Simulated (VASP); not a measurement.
# A VASP study of C (Diamond) (PBE + D3(BJ)): structure first, properties next, part 4 of 5

What structure and properties does PBE + D3(BJ) give C (Diamond), and how near are they to the measured ones? The start is a cell from a database of measured crystal structures.

VASP 6.6.1, plane waves and PAW; the level of theory is named at each step.

So far, gap on the k-mesh (eV): step 2 (relaxing cell and atoms (PBE + D3(BJ))) 4.16; step 3 (single point with fields (PBE + D3(BJ))) 4.16; step 5 (total and projected DOS (PBE + D3(BJ))) 4.14. The relaxed cell has a = 3.559 Å (conventional setting).

### 8. Independent-particle dielectric function (PBE + D3(BJ))

Level of this step: PBE with D3(BJ); plane waves and PAW (C) (VASP).

LOPTICS sums transitions from filled to empty bands. The mesh is finer than in the run before. NBANDS is raised for it.

INCAR

```
SYSTEM = C
PREC = Accurate
ENCUT = 520
EDIFF = 1E-06
NELM = 100
ISMEAR = 0
SIGMA = 0.05
LREAL = .FALSE.
ALGO = Normal
GGA = PE
IVDW = 12
NBANDS = 20
LORBIT = 11
LWAVE = .FALSE.
LCHARG = .FALSE.
KPAR = 2
LOPTICS = .TRUE.
NEDOS = 1500
CSHIFT = 0.1
```

POSCAR

```
C
1.0
    0.0000000000      1.7793663622      1.7793663622
    1.7793663622      0.0000000000      1.7793663622
    1.7793663622      1.7793663622      0.0000000000
C
2
Direct
    0.0000000000      0.0000000000      0.0000000000
    0.2500000000      0.2500000000      0.2500000000
```

KPOINTS

```
Automatic mesh
0
Gamma
19 19 19
0 0 0
```

PAW data sets: C (PBE family, release 64).

On the command line:

```sh
mpirun -np 2 vasp_std
```

What it wrote:

```text
[... set-up lines as in an earlier step ...]
 entering main loop
       N       E                     dE             d eps       ncg     rms          rms(c)
DAV:   1     0.853372162778E+01    0.85337E+01   -0.42573E+03  8888   0.395E+02
DAV:   2    -0.184309031762E+02   -0.26965E+02   -0.26068E+02 11100   0.105E+02
DAV:   3    -0.188350005247E+02   -0.40410E+00   -0.40284E+00 10568   0.983E+00
DAV:   4    -0.188352758092E+02   -0.27528E-03   -0.27528E-03 10016   0.287E-01
DAV:   5    -0.188352759240E+02   -0.11479E-06   -0.11480E-06 10452   0.596E-03    0.561E+00
DAV:   6    -0.183457682315E+02    0.48951E+00   -0.13620E-01  9504   0.196E+00    0.334E+00
DAV:   7    -0.181814553037E+02    0.16431E+00   -0.18942E-01  9944   0.226E+00    0.813E-01
DAV:   8    -0.181832488627E+02   -0.17936E-02   -0.68708E-03  9844   0.416E-01    0.114E-01
DAV:   9    -0.181832389545E+02    0.99082E-05   -0.30051E-05 10420   0.285E-02    0.264E-02
DAV:  10    -0.181832622723E+02   -0.23318E-04   -0.14931E-05  9988   0.204E-02    0.429E-03
DAV:  11    -0.181832621402E+02    0.13207E-06   -0.58511E-08  7404   0.136E-03
   1 F= -.18568442E+02 E0= -.18568442E+02  d E =-.793631E-15
 optical routines
 imaginary and real dielectric function
 recalculating local potential from charge density
 direction            1
 direction            2
 direction            3
```

Run time: 30 s. Hardware: 2 MPI ranks of AMD EPYC 7R43, shared host; peak memory 0.26 GiB.

From OUTCAR (step 8):

```text
   k-points           NKPTS =    220   k-points in BZ     NKDIM =    220   number of bands    NBANDS=     20

   NELECT =       8.0000    total number of electrons

 E-fermi :  10.0700

 k-point     1 :       0.0000    0.0000    0.0000
  band No.  band energies     occupation
      1     -11.7404      2.00000
      2       9.8278      2.00000
      3       9.8278      2.00000
      4       9.8278      2.00000
      5      15.4363      0.00000
      6      15.4363      0.00000
      7      15.4363      0.00000
      8      23.3147      0.00000
      9      29.2080      0.00000
    ...

 Edisp (eV)   -0.38518

  Total       0.00212     0.00212     0.00212    -0.00000     0.00000     0.00000
  in kB       0.30154     0.30154     0.30154    -0.00000     0.00000     0.00000
  external pressure =        0.30 kB  Pullay stress =        0.00 kB

  FREE ENERGIE OF THE ION-ELECTRON SYSTEM (eV)
  ---------------------------------------------------
  free  energy   TOTEN  =       -18.5684415404 eV

  energy  without entropy=      -18.5684415404  energy(sigma->0) =      -18.56844154

 plasma frequency squared (from intraband transitions) (eV^2)
  --------------------------------------------------------------------------------------
       0.000      -0.000      -0.000
      -0.000       0.000       0.000
      -0.000       0.000       0.000

[... 10 parts as in an earlier step ...]

[... 7 further parts left out ...]
```

These are independent-particle spectra without excitons or local fields. Their onset and peaks carry the functional's gap error, and fine structure and low peaks depend on the mesh and on CSHIFT.

Numbers from this step:

```
bands                : 20
irreducible k-points : 220
Fermi energy         : 10.07 eV
pressure             : 0.03015 GPa
```

The imaginary dielectric function, xx has structure finer than the step of the table below, so its rows give means over 1 eV, whole bins alone (the curve runs from 0 to 24.9 eV). Peaks (eV: height): 11.1: 25.2, 11.6: 25.2, 13.2: 10.5.

Table of imaginary dielectric function, xx by photon energy; means over each step:

| photon energy (eV) | imaginary dielectric function, xx |
| --- | --- |
| 1 | 0.00925 |
| 2 | 0.0201 |
| 3 | 0.0351 |
| 4 | 0.0617 |
| 5 | 0.161 |
| 6 | 1.62 |
| 7 | 3.11 |
| 8 | 3.95 |
| 9 | 5.29 |
| 10 | 7.87 |
| 11 | 17.5 |
| 12 | 13.2 |
| 13 | 8.52 |
| 14 | 5.00 |
| 15 | 4.52 |
| 16 | 3.71 |
| 17 | 2.27 |
| 18 | 2.13 |
| 19 | 1.32 |
| 20 | 1.03 |
| 21 | 0.988 |
| 22 | 1.08 |
| 23 | 1.13 |
| 24 | 0.863 |

Real dielectric function, xx against photon energy:

photon energy (eV), real dielectric function, xx and a bar from the least value:
```
        0        5.9 ####################
        1        6.0 ####################
        2        6.1 ####################
        3        6.4 ####################
        4        6.9 #####################
        5        7.7 ######################
        6        8.6 #######################
        7        8.8 ########################
        8        9.0 ########################
        9        9.2 ########################
       10       10.3 ##########################
       11       13.7 ##############################
       12       -8.8 
       13       -1.4 ##########
       14       -4.0 ######
       15       -2.3 #########
       16       -3.4 #######
       17       -2.2 #########
       18       -1.9 #########
       19       -1.9 #########
       20       -0.9 ###########
       21       -0.7 ###########
       22       -0.8 ###########
       23       -0.6 ###########
       24       -0.5 ###########
```

The mean of ε2 over directions passes 5 % of its top at 5.86 eV, against a least direct gap of 5.61 eV on this mesh, so absorption sets in close to the direct gap. The indirect gap (4.14 eV in the band run) doesn't show, since phonons are left out.

### 9. A semilocal run for the hybrid's start

This step: PBE; plane waves and PAW (C) (VASP 6.6.1).

A hybrid converges badly from random orbitals, so a cheap semilocal run writes a WAVECAR on the same mesh first.

INCAR

```
SYSTEM = C
PREC = Accurate
ENCUT = 520
EDIFF = 1E-05
NELM = 100
ISMEAR = 0
SIGMA = 0.05
LREAL = .FALSE.
ALGO = Normal
GGA = PE
NBANDS = 10
LORBIT = 11
LWAVE = .TRUE.
LCHARG = .FALSE.
KPAR = 2
```

POSCAR is that of step 8.

KPOINTS

```
Automatic mesh
0
Gamma
7 7 7
0 0 0
```

On the command line:

```sh
mpirun -np 2 vasp_std
```

What it wrote:

```text
[... set-up lines as in an earlier step ...]
 entering main loop
       N       E                     dE             d eps       ncg     rms          rms(c)
DAV:   1     0.751823655732E+00    0.75182E+00   -0.48893E+03   408   0.790E+02
DAV:   2    -0.184476194333E+02   -0.19199E+02   -0.18159E+02   556   0.126E+02
DAV:   3    -0.188326260100E+02   -0.38501E+00   -0.38442E+00   452   0.141E+01
DAV:   4    -0.188333702732E+02   -0.74426E-03   -0.74424E-03   458   0.766E-01
DAV:   5    -0.188333711717E+02   -0.89853E-06   -0.89839E-06   448   0.238E-02    0.561E+00
DAV:   6    -0.183435767730E+02    0.48979E+00   -0.27364E-01   420   0.392E+00    0.335E+00
DAV:   7    -0.181786813650E+02    0.16490E+00   -0.33015E-01   436   0.436E+00    0.769E-01
DAV:   8    -0.181804509722E+02   -0.17696E-02   -0.78573E-03   408   0.710E-01    0.441E-02
DAV:   9    -0.181804872704E+02   -0.36298E-04   -0.68823E-05   488   0.708E-02    0.241E-02
DAV:  10    -0.181805068515E+02   -0.19581E-04   -0.15361E-05   418   0.378E-02    0.522E-03
DAV:  11    -0.181805069119E+02   -0.60437E-07   -0.20781E-07   214   0.457E-03
   1 F= -.18180507E+02 E0= -.18180507E+02  d E =-.891732E-14
 writing wavefunctions
```

It took 2.4 s on 2 MPI ranks; peak memory 0.16 GiB.

OUTCAR, selected parts (step 9):

```text
   k-points           NKPTS =     20   k-points in BZ     NKDIM =     20   number of bands    NBANDS=     10

   NELECT =       8.0000    total number of electrons

 E-fermi :  10.0742

 k-point     1 :       0.0000    0.0000    0.0000
  band No.  band energies     occupation
      1     -11.7396      2.00000
      2       9.8291      2.00000
      3       9.8291      2.00000
      4       9.8291      2.00000
      5      15.4372      0.00000
      6      15.4372      0.00000
      7      15.4372      0.00000
      8      23.3159      0.00000
      9      29.2089      0.00000
    ...

  Total        0.3872689      0.3872689      0.3872689     -0.0000000     -0.0000000      0.0000000
  in kB       55.0677133     55.0677133     55.0677133     -0.0000000     -0.0000000      0.0000000
  external PRESSURE =      55.0677133 kB  Pullay stress =       0.0000000 kB

 POSITION                                       TOTAL-FORCE (eV/Angst)
 -----------------------------------------------------------------------------------
      0.00000      0.00000      0.00000        -0.000000     -0.000000     -0.000000
      0.88968      0.88968      0.88968         0.000000      0.000000      0.000000
 -----------------------------------------------------------------------------------
    total drift:                                0.000000      0.000000      0.000000

  FREE ENERGIE OF THE ION-ELECTRON SYSTEM (eV)
  ---------------------------------------------------
  free  energy   TOTEN  =       -18.1805069119 eV

  energy  without entropy=      -18.1805069119  energy(sigma->0) =      -18.18050691

[... 7 parts as in an earlier step ...]

[... 9 further parts left out ...]
```

At this level the cell is under a pressure of 5.5 GPa, so at these settings it is away from equilibrium.

A gap read on the k-mesh alone can miss the band edges.

This step gave:

| Property | Result |
| --- | --- |
| bands | 10 |
| irreducible k-points | 20 |
| free energy (TOTEN) | -18.18 eV |
| pressure | 5.507 GPa |
| conduction bottom at k | 0.4286, 0.4286, 0 |
| gap on the k-mesh | 4.275 eV |

### 10. Bands along the symmetry lines (HSE06)

This step: HSE06; plane waves and PAW (C) (VASP 6.6.1).

HSE06 mixes in a quarter of exact exchange at short range, at far higher cost; in semiconductors this cures much of the gap error, while metals seldom gain.

INCAR

```
SYSTEM = C
PREC = Accurate
ENCUT = 520
EDIFF = 1E-06
NELM = 100
ISMEAR = 0
SIGMA = 0.05
LREAL = .FALSE.
ALGO = Normal
LHFCALC = .TRUE.
AEXX = 0.25
GGA = PE
HFSCREEN = 0.2
LASPH = .TRUE.
NBANDS = 10
PRECFOCK = Fast
LORBIT = 11
LWAVE = .FALSE.
LCHARG = .FALSE.
KPAR = 2
```

POSCAR is that of step 9.

KPOINTS is that of step 9.

KPOINTS_OPT

```
Line mode
6
Line-mode
Reciprocal
  0.00000000   0.00000000   0.00000000 GAMMA
  0.50000000   0.00000000   0.50000000 X

  0.50000000   0.00000000   0.50000000 X
  0.50000000   0.25000000   0.75000000 W

  0.50000000   0.25000000   0.75000000 W
  0.37500000   0.37500000   0.75000000 K

  0.37500000   0.37500000   0.75000000 K
  0.00000000   0.00000000   0.00000000 GAMMA

  0.00000000   0.00000000   0.00000000 GAMMA
  0.50000000   0.50000000   0.50000000 L

  0.50000000   0.50000000   0.50000000 L
  0.62500000   0.25000000   0.62500000 U

  0.62500000   0.25000000   0.62500000 U
  0.50000000   0.25000000   0.75000000 W

  0.50000000   0.25000000   0.75000000 W
  0.50000000   0.50000000   0.50000000 L

  0.50000000   0.50000000   0.50000000 L
  0.37500000   0.37500000   0.75000000 K

  0.62500000   0.25000000   0.62500000 U
  0.50000000   0.00000000   0.50000000 X
```

The run starts from files that an earlier step left in the folder.

On the command line:

```sh
mpirun -np 2 vasp_std
```

What it wrote:

```text
[banner, memory and clock lines left out]
running    2 mpi-ranks, on    1 nodes
 distrk:  each k-point on    1 cores,    2 groups
 distr:  one band on    1 cores,    1 groups

 POSCAR found type information on POSCAR C
 POSCAR found :  1 types and       2 ions
 LDA part: xc-table for (Slater+PW92), standard interpolation
 found WAVECAR, reading the header
 POSCAR, INCAR and KPOINTS ok, starting setup
 FFT: planning ... GRIDC
 FFT: planning ... GRID_SOFT
 FFT: planning ... GRID
 reading WAVECAR
 the WAVECAR file was read successfully
 initial charge from wavefunction
 entering main loop
       N       E                     dE             d eps       ncg     rms          rms(c)
DAV:   1    -0.210888267668E+02   -0.21089E+02   -0.28375E-01   414   0.415E+00    0.716E-01
DAV:   2    -0.210891786221E+02   -0.35186E-03   -0.14303E-03   430   0.322E-01    0.449E-01
DAV:   3    -0.210886183843E+02    0.56024E-03   -0.36264E-04   420   0.157E-01    0.243E-01
DAV:   4    -0.210884670491E+02    0.15134E-03   -0.11115E-04   410   0.905E-02    0.130E-01
DAV:   5    -0.210884262438E+02    0.40805E-04   -0.26210E-05   422   0.444E-02    0.701E-02
DAV:   6    -0.210884144329E+02    0.11811E-04   -0.62004E-06   422   0.221E-02    0.382E-02
DAV:   7    -0.210884108490E+02    0.35839E-05   -0.16284E-06   396   0.117E-02    0.205E-02
DAV:   8    -0.210884098574E+02    0.99158E-06   -0.38210E-07   206   0.585E-03
   1 F= -.21088410E+02 E0= -.21088410E+02  d E =-.991065E-20
 Start KPOINTS_OPT (optional k-point list driver)
k-point batch [1-20\60]
       N       E                     dE             ncg
DAV:   1     0.302254521804E+03   -0.80946E+04      400
DAV:   2    -0.138111443174E+03   -0.44037E+03      528
DAV:   3    -0.157771366696E+03   -0.19660E+02      456
DAV:   4    -0.157952465084E+03   -0.18110E+00      460
DAV:   5    -0.157954399822E+03   -0.19347E-02      458
DAV:   6    -0.157954403349E+03   -0.35264E-05      446
DAV:   7    -0.157954403356E+03   -0.72588E-08      356
[...]
k-point batch [41-60\60]
       N       E                     dE             ncg
DAV:   1     0.185378090172E+03   -0.86473E+04      408
DAV:   2    -0.201488481879E+03   -0.38687E+03      458
DAV:   3    -0.212997690555E+03   -0.11509E+02      478
DAV:   4    -0.213072378655E+03   -0.74688E-01      478
DAV:   5    -0.213072547561E+03   -0.16891E-03      472
DAV:   6    -0.213072547784E+03   -0.22321E-06      468
```

Run time: 6.4 min. Hardware: 2 MPI ranks; peak memory 0.39 GiB.

OUTCAR, selected parts (step 10):

```text
   k-points           NKPTS =     20   k-points in BZ     NKDIM =    343   number of bands    NBANDS=     10

   NELECT =       8.0000    total number of electrons

  exchange ACFDT corr.  =         0.00000000  see jH, gK, PRB 81, 115126

 E-fermi :   9.5053

 k-point     1 :       0.0000    0.0000    0.0000
  band No.  band energies     occupation
      1     -14.4388      2.00000
      2       9.1980      2.00000
      3       9.1980      2.00000
      4       9.1980      2.00000
      5      16.2121      0.00000
      6      16.2121      0.00000
      7      16.2121      0.00000
      8      24.6474      0.00000
      9      30.1573      0.00000
    ...

 POSITION                                       TOTAL-FORCE (eV/Angst)
 -----------------------------------------------------------------------------------
      0.00000      0.00000      0.00000        -0.000000      0.000000     -0.000000
      0.88968      0.88968      0.88968         0.000000     -0.000000      0.000000
 -----------------------------------------------------------------------------------
    total drift:                               -0.000000     -0.000000     -0.000000

  FREE ENERGIE OF THE ION-ELECTRON SYSTEM (eV)
  ---------------------------------------------------
  free  energy   TOTEN  =       -21.0884098574 eV

  energy  without entropy=      -21.0884098574  energy(sigma->0) =      -21.08840986

[... 8 parts as in an earlier step ...]

[... 8 further parts left out ...]
```

The PAW data sets were made with PBE, which is usual practice but a small mismatch for other functionals.

This step gave:

```
SCF cycles                        : 8
free energy (TOTEN)               : -21.09 eV
Fermi energy                      : 9.505 eV
least gap on mesh and path        : 5.349 eV
least direct gap on mesh and path : 7.014 eV
conduction bottom at k            : 0.4, 0, 0.4
```

The electronic bands at the labelled points (eV, zero at the valence-band top; v1 is the highest filled band, c1 the lowest empty one):

| point | v3 | v2 | v1 | c1 | c2 | c3 |
| --- | --- | --- | --- | --- | --- | --- |
| Γ | 0.00 | 0.00 | 0.00 | 7.01 | 7.01 | 7.01 |
| 0.60 of the way | -6.76 | -5.35 | -5.35 | 5.45 | 10.08 | 15.22 |
| X | -14.13 | -6.92 | -6.92 | 5.95 | 5.95 | 19.35 |
| 0.40 of the way | -13.88 | -7.68 | -7.68 | 7.47 | 7.47 | 18.47 |
| W | -13.28 | -9.10 | -9.10 | 12.22 | 12.22 | 14.37 |
| 0.40 of the way | -12.92 | -9.79 | -7.66 | 9.58 | 12.52 | 15.26 |
| K | -12.99 | -10.19 | -5.89 | 6.93 | 12.45 | 16.65 |
| 0.40 of the way | -8.71 | -7.48 | -2.74 | 9.87 | 11.02 | 13.20 |
| Γ | 0.00 | 0.00 | 0.00 | 7.01 | 7.01 | 7.01 |
| 0.60 of the way | -9.12 | -2.31 | -2.31 | 9.76 | 9.76 | 10.02 |
| L | -14.70 | -3.08 | -3.08 | 10.07 | 10.07 | 10.46 |
| 0.40 of the way | -14.16 | -5.43 | -3.95 | 9.01 | 11.87 | 12.63 |
| U | -12.99 | -10.19 | -5.89 | 6.93 | 12.45 | 16.65 |
| 0.40 of the way | -12.94 | -10.01 | -6.80 | 8.22 | 12.50 | 15.90 |
| W | -13.28 | -9.10 | -9.10 | 12.22 | 12.22 | 14.37 |
| 0.40 of the way | -13.19 | -7.99 | -5.93 | 10.02 | 11.50 | 15.97 |
| L | -14.70 | -3.08 | -3.08 | 10.07 | 10.07 | 10.46 |
| 0.60 of the way | -13.53 | -7.53 | -4.70 | 8.16 | 13.62 | 14.68 |
| K | -12.99 | -10.19 | -5.89 | 6.93 | 12.45 | 16.65 |
| jump to U | -12.99 | -10.19 | -5.89 | 6.93 | 12.45 | 16.65 |
| 0.40 of the way | -13.72 | -8.74 | -6.54 | 6.31 | 8.78 | 18.27 |
| X | -14.13 | -6.92 | -6.92 | 5.95 | 5.95 | 19.35 |

The electronic bands as a text plot (rows in eV, shown from -8.0 to 7.0 only):

```
    6.7 |+++             +       ++            +             ++
    6.1 |   +    ++                                            ++
    5.5 |    ++++
    4.8 |
    4.2 |
    3.6 |
    2.9 |
    2.3 |
    1.7 |
    1.1 |
    0.4 |
   -0.2 |*                      *****
   -0.8 | **
   -1.4 | **                  ***    *
   -2.1 |                       *  ** **
   -2.7 |                   **          *
   -3.3 |   *                            ***           ***
   -3.9 |                                  **          * **
   -4.6 |                 **  **             *       **    *
   -5.2 |    **                      *      * *           * *
   -5.8 |                *    **               *    ***      *
   -6.4 |      **       *                                     *
   -7.1 |    **  **                             *              **
   -7.7 |          *   *    **               *     **      *   *
         Γ       X    W  K        Γ      L     U  W     L   K|U X
```

The gap moves by +1.21 eV against PBE with D3(BJ), which ran on another mesh.

(Part 4 of 5 ends here.)

[Lines on the potential files, build, host, timing and source positions are cut from VASP's logs without a mark.]

[Logs are printed without paths, hosts, clocks, repeated set-up lines and the standing remarks that a program may print on its own settings, such as how far it seeks lower states.]

[Hosts, paths, dates, database ids (printed as entryN), source tags and the programs' standing remarks are cut or masked in the printed files.]

[A measured line is paired with the nearest computed mode of its activity, which favours agreement.]

[In band tables of VASP the shares of atoms and orbitals are scaled to a sum of 1 inside the atoms' spheres.]
